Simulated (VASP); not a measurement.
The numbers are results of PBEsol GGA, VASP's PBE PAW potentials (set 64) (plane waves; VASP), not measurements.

VASP input:

INCAR:
```
SYSTEM  =  SrO
PREC  =  Accurate; ENCUT  =  520; LREAL  =  .False.
LASPH  =  .True.; NBANDS  =  36
EDIFF  =  1E-7; NELM  =  100; ALGO  =  Normal
LMAXMIX  =  4
ISMEAR  =  0; SIGMA  =  0.01
GGA  =  PS
LWAVE  =  .False.; LCHARG  =  .False.; NEDOS  =  1001
LOPTICS  =  .True.; CSHIFT  =  0.1
```

**KPOINTS**
```
Automatic mesh
0
Gamma
11 11 11
0 0 0
```

**POSCAR**
```
SrO
3.6302570
  0.0000000000   0.7071068441   0.7071068441
  0.7071068441   0.0000000000   0.7071068441
  0.7071068441   0.7071068441   0.0000000000
Sr O
1 1
Direct
  0.0000000000   0.0000000000   0.0000000000
  0.5000000000   0.5000000000   0.5000000000
```

POTCAR, in this order: Sr_sv O (PBE.64 set). Program: vasp_std.

Output

**OUTCAR**
```
 ion  position               nearest neighbor table
   1  0.000  0.000  0.000-   2 2.57   2 2.57   2 2.57   2 2.57   2 2.57   2 2.57
   2  0.500  0.500  0.500-   1 2.57   1 2.57   1 2.57   1 2.57   1 2.57   1 2.57
  LATTYP: Found a face centered cubic cell.
 ALAT       =     5.1339591412
 Subroutine PRICEL returns:
 Original cell was already a primitive cell.
 Subroutine GETGRP returns: Found 48 space group operations
The static configuration has the point symmetry O_h .
The dynamic configuration has the point symmetry O_h .
 Subroutine INISYM returns: Found 48 space group operations
 Subroutine IBZKPT returns following result:
 Found     56 irreducible k-points:

 Following reciprocal coordinates:
            Coordinates               Weight
  0.000000  0.000000  0.000000      1.000000
  0.090909  0.000000  0.000000      8.000000
  0.181818  0.000000  0.000000      8.000000
  0.272727  0.000000  0.000000      8.000000
  0.363636  0.000000  0.000000      8.000000
  0.454545  0.000000  0.000000      8.000000
  0.090909  0.090909  0.000000      6.000000
  0.181818  0.090909  0.000000     24.000000
  0.272727  0.090909  0.000000     24.000000
...
```

**OSZICAR**
```
       N       E                     dE             d eps       ncg     rms          rms(c)
DAV:   1     0.824384468443E+02    0.82438E+02   -0.67776E+03  4032   0.438E+02
DAV:   2    -0.118741517248E+02   -0.94313E+02   -0.89216E+02  4936   0.142E+02
DAV:   3    -0.145897694917E+02   -0.27156E+01   -0.26898E+01  5040   0.195E+01
DAV:   4    -0.146159443492E+02   -0.26175E-01   -0.26167E-01  4736   0.187E+00
DAV:   5    -0.146160942141E+02   -0.14986E-03   -0.14985E-03  4728   0.131E-01    0.176E+01
DAV:   6    -0.128147245936E+02    0.18014E+01   -0.98230E-01  4468   0.764E+00    0.211E+01
DAV:   7    -0.126668827075E+02    0.14784E+00   -0.94266E-02  4676   0.196E+00    0.115E+01
DAV:   8    -0.126377024824E+02    0.29180E-01   -0.11902E-01  6048   0.148E+00    0.158E+00
DAV:   9    -0.126394765514E+02   -0.17741E-02   -0.49289E-03  5004   0.206E-01    0.413E-01
DAV:  10    -0.126396973470E+02   -0.22080E-03   -0.20728E-04  4640   0.960E-02    0.134E-01
DAV:  11    -0.126397554995E+02   -0.58152E-04   -0.46640E-05  4904   0.284E-02    0.400E-02
DAV:  12    -0.126397609906E+02   -0.54911E-05   -0.30006E-06  4536   0.102E-02    0.836E-03
DAV:  13    -0.126397612242E+02   -0.23359E-06   -0.24395E-07  4904   0.203E-03    0.481E-03
DAV:  14    -0.126397612624E+02   -0.38131E-07   -0.49545E-08  4316   0.914E-04
   1 F= -.12639761E+02 E0= -.12639761E+02  d E =-.329724E-21
 imaginary and real dielectric function
```

File OUTCAR:
```
------------------------ aborting loop because EDIFF is reached ----------------------------------------
  FORCE on cell =-STRESS in cart. coord.  units (eV):
  Direction    XX          YY          ZZ          XY          YZ          ZX
  --------------------------------------------------------------------------------------
  Total       -0.0009027     -0.0009027     -0.0009027      0.0000000      0.0000000      0.0000000
  in kB       -0.0427500     -0.0427500     -0.0427500      0.0000000      0.0000000      0.0000000
  external PRESSURE =      -0.0427500 kB  Pullay stress =       0.0000000 kB
  volume of cell :       33.83
      direct lattice vectors                 reciprocal lattice vectors
     0.000000000  2.566979571  2.566979571    -0.194781449  0.194781449  0.194781449
     2.566979571  0.000000000  2.566979571     0.194781449 -0.194781449  0.194781449
     2.566979571  2.566979571  0.000000000     0.194781449  0.194781449 -0.194781449
  FREE ENERGIE OF THE ION-ELECTRON SYSTEM (eV)
  ---------------------------------------------------
  free  energy   TOTEN  =       -12.6397612624 eV

  energy  without entropy=      -12.6397612624  energy(sigma->0) =      -12.63976126

 plasma frequency squared (from intraband transitions) (eV^2)
  --------------------------------------------------------------------------------------
       0.000      -0.000       0.000
      -0.000       0.000       0.000
      -0.000      -0.000       0.000

 plasma frequency squared (from interband transitions, int dw w eps(2)(w)) (eV^2)
  --------------------------------------------------------------------------------------
     534.499       0.000      -0.000       0.000      -0.000       0.000
      -0.000      -0.000     534.499       0.000      -0.000       0.000
      -0.000      -0.000      -0.000      -0.000     534.499       0.000
```
(Selected blocks of OUTCAR.)

The compound is SrO in the rock salt structure. It was relaxed first.
